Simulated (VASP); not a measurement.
# ScIr3 (Pm-3m) in VASP: single point with PBEsol

Aim: the single point of ScIr3 with PBEsol.

All numbers are computed with VASP 6.6.1; they aren't measurements. Logs are shortened: lines on timing, memory, paths and dates and some standing lists are left out, and cuts for length are marked.

## Step 1: The cell of the first run

The structure is cubic, space group Pm-3m (No. 221). Conventional cell: a = 4.653 Å, b = 4.653 Å, c = 4.653 Å, α = 90.00°, β = 90.00°, γ = 90.00°. Sc (site symmetry m-3m) has 6 Ir at 2.33 Å within 3.1 Å. Ir (site symmetry 4/mmm) has 2 Sc at 2.33 Å within 3.1 Å.

## Step 2: Single point, PBEsol

INCAR reads:

```
  PREC = Accurate
  ENCUT = 500
  EDIFF = 1E-6
  ISMEAR = -1
  SIGMA = 0.05
  LREAL = False
  LASPH = True
  NELM = 120
  ALGO = Normal
  ISIF = 2
  LWAVE = False
  LCHARG = False
  GGA = PS
  NBANDS = 27
  GGA_COMPAT = False
```

KPOINTS reads:

```
Automatic mesh
0
Gamma
  5 5 5
```

POSCAR reads:

```
ScIr3
1.0
    4.6533637061      0.0000000000      0.0000000000
    0.0000000000      4.6533637061      0.0000000000
    0.0000000000      0.0000000000      4.6533637061
Sc Ir
1 3
Direct
    0.0000000000      0.0000000000      0.0000000000
    0.5000000000      0.0000000000      0.0000000000
    0.0000000000      0.0000000000      0.5000000000
    0.0000000000      0.5000000000      0.0000000000
```

Potentials or basis: VASP PAW PBE potentials, release 64 (Sc_sv, Ir).

Started as:

```console
$ cat potpaw_PBE.64/Sc_sv/POTCAR potpaw_PBE.64/Ir/POTCAR > POTCAR
$ mpirun -np 1 vasp_std > vasp.out
```

OUTCAR:

```text
PREC = Accurate
   ENCUT = 500
   EDIFF = 1E-6
   ISMEAR = -1
   LREAL = False
   LASPH = True
   NELM = 120
   ISIF = 2
   GGA = PS

 ion  position               nearest neighbor table
   1  0.000  0.000  0.000-   2 2.33   3 2.33   4 2.33   3 2.33   4 2.33   2 2.33
   2  0.500  0.000  0.000-   1 2.33   1 2.33   4 3.29   3 3.29   4 3.29   3 3.29   3 3.29   4 3.29
                             3 3.29   4 3.29
   3  0.000  0.000  0.500-   1 2.33   1 2.33   4 3.29   2 3.29   2 3.29   4 3.29   4 3.29   4 3.29
                             2 3.29   2 3.29
   4  0.000  0.500  0.000-   1 2.33   1 2.33   3 3.29   3 3.29   2 3.29   2 3.29   3 3.29   3 3.29
                             2 3.29   2 3.29

  LATTYP: Found a simple cubic cell.
 ALAT       =     4.6533637061

  Lattice vectors:

 A1 = (   4.6533637061,   0.0000000000,   0.0000000000)
 A2 = (   0.0000000000,   4.6533637061,   0.0000000000)
 A3 = (   0.0000000000,   0.0000000000,   4.6533637061)

Analysis of symmetry for initial positions (statically):
=====================================================================
 Subroutine PRICEL returns:
 Original cell was already a primitive cell.

 Routine SETGRP: Setting up the symmetry group for a
 simple cubic supercell.

 Subroutine GETGRP returns: Found 48 space group operations
 (whereof 48 operations were pure point group operations)
 out of a pool of 48 trial point group operations.

The static configuration has the point symmetry O_h .

Analysis of symmetry for dynamics (positions and initial velocities):
=====================================================================
 Subroutine PRICEL returns:
 Original cell was already a primitive cell.

 Routine SETGRP: Setting up the symmetry group for a
 simple cubic supercell.

 Subroutine GETGRP returns: Found 48 space group operations
 (whereof 48 operations were pure point group operations)
 out of a pool of 48 trial point group operations.

The dynamic configuration has the point symmetry O_h .

 Subroutine INISYM returns: Found 48 space group operations
 (whereof 48 operations are pure point group operations),
 and found     1 'primitive' translations

----------------------------------------------------------------------------------------

                                     Primitive cell

[... 75 lines left out ...]
   LSORBIT =      F    spin-orbit coupling
   LASPH  =      T    aspherical Exc in radial PAW
   ENCUT  =  500.0 eV  36.75 Ry    6.06 a.u.   8.48  8.48  8.48*2*pi/ulx,y,z
   NELM   =    120;   NELMIN=  2; NELMDL= -5     # of ELM steps
   EDIFF  = 0.1E-05   stopping-criterion for ELM
   LREAL  =      F    real-space projection
   EDIFFG = 0.1E-04   stopping-criterion for IOM
   NSW    =      0    number of steps for IOM
   IBRION =     -1    ionic relax: 0-MD 1-quasi-New 2-CG
   NFREE  =      0    steps in history (QN), initial steepest desc. (CG)
   ISIF   =      2    stress and relaxation
   ISYM   =      2    0-nonsym 1-usesym 2-fastsym
   POTIM  = 0.5000    time-step for ionic-motion
   TEBEG  =    0.0;   TEEND  =   0.0 temperature during run
   PSTRESS=    0.0 pullay stress
   NELECT =      38.0000    total number of electrons
   NUPDOWN=      -1.0000    fix difference up-down
   EMIN   =  10.00;   EMAX   =-10.00  energy-range for DOS
   EFERMI =   0.00;   METHOD = LEGACY
   ISMEAR =    -1;   SIGMA  =   0.05  broadening in eV -4-tet -1-fermi 0-gaus
   EFERMI_NEDOS =   21; number of points for ismear=-14 and -15
   IALGO  =     38    algorithm
   IMIX   =      4    mixing-type and parameters
     AMIX     =   0.40;   BMIX     =  1.00
     AMIX_MAG =   1.60;   BMIX_MAG =  1.00
  volume/ion in A,a.u.               =      25.19       170.00
  Fermi-wavevector in a.u.,A,eV,Ry     =   1.182776  2.235122 19.033981  1.398958
  Thomas-Fermi vector in A             =   2.319023
   LORBIT       =      0    0 simple, 1 ext, 2 COOP (PROOUT), +10 PAW based schemes
   GGA     = PS    functional components
   LHFCALC =     F    Hartree Fock is set to
   AEXX    =    0.0000 exact exchange contribution
   IVDW    =     0    specifies the selected vdW correction
   LEPSILON=     F    determine dielectric tensor
   LRPA    =     F    only Hartree local field effects (RPA)
 non-spin polarized calculation
  energy-cutoff  :      500.00
  volume of cell :      100.76
 maximum number of plane-waves:      2572
 NGX is ok and might be reduce to    36
   NGX = 17   NGY = 17   NGZ = 17

 number of electron      37.9999987 magnetization

 Free energy of the ion-electron system (eV)
  ---------------------------------------------------
  ext. energy  EPLUGINS =         0.00000000
  ---------------------------------------------------
  free energy    TOTEN  =       -25.59154215 eV

  energy without entropy =      -25.52027544  energy(sigma->0) =      -25.55590879

 E-fermi :   1.9824     XC(G=0): -10.0514

 val. band max:        1.9720064742   @ k =   0.4000   0.4000   0.0000
 cond. band min:       2.0417983008   @ k =   0.2000   0.2000   0.0000
 fundamental gap:      0.0697918265
 Fermi energy:         1.9824343315

 k-point     1 :       0.0000    0.0000    0.0000
  band No.  band energies     occupation
      1     -44.8934      2.00000
      2     -23.8275      2.00000
      3     -23.8275      2.00000
      4     -23.8275      2.00000
      5      -3.2329      2.00000
      6      -1.9407      2.00000
[... 289 lines left out ...]
     26       6.1439      0.00000
     27       6.1501      0.00000

------------------------ aborting loop because EDIFF is reached ----------------------------------------

  FORCE on cell =-STRESS in cart. coord.  units (eV):
  Direction    XX          YY          ZZ          XY          YZ          ZX
  --------------------------------------------------------------------------------------
  -------------------------------------------------------------------------------------
  Total        0.5127771      0.5127771      0.5127771     -0.0000000     -0.0000000      0.0000000
  in kB        8.1533900      8.1533900      8.1533900     -0.0000000     -0.0000000      0.0000000
  external PRESSURE =       8.1533900 kB  Pullay stress =       0.0000000 kB

 VOLUME and BASIS-vectors are now :
 -----------------------------------------------------------------------------
  energy-cutoff  :      500.00
  volume of cell :      100.76
      direct lattice vectors                 reciprocal lattice vectors
     4.653363706  0.000000000  0.000000000     0.214898311  0.000000000  0.000000000
     0.000000000  4.653363706  0.000000000     0.000000000  0.214898311  0.000000000
     0.000000000  0.000000000  4.653363706     0.000000000  0.000000000  0.214898311

 POSITION                                       TOTAL-FORCE (eV/Angst)
 -----------------------------------------------------------------------------------
      0.00000      0.00000      0.00000         0.000000      0.000000      0.000000
      2.32668      0.00000      0.00000         0.000000      0.000000      0.000000
      0.00000      0.00000      2.32668         0.000000      0.000000      0.000000
      0.00000      2.32668      0.00000         0.000000      0.000000      0.000000
 -----------------------------------------------------------------------------------
    total drift:                                0.000000      0.000000     -0.000000

  FREE ENERGIE OF THE ION-ELECTRON SYSTEM (eV)
  ---------------------------------------------------
  free  energy   TOTEN  =       -25.5915421491 eV

  energy  without entropy=      -25.5202754375  energy(sigma->0) =      -25.55590879
```

Wall time 25 s (1 thread of Intel Xeon (Emerald Rapids), shared host); peak memory 0.21 GiB.

What came out:

```
Free energy            : -25.5915 eV
Pressure               : 0.8 GPa
Band gap on the k mesh : zero (bands 19 and 20 overlap by 0.48 eV)
```

Caveat: the PAW data sets were made with another functional, which shifts forces and pressure a little; spin-orbit coupling is left out, which moves the levels of the heavy elements.

The gap in the log of VASP goes by the Fermi energy; the results here count the filled bands.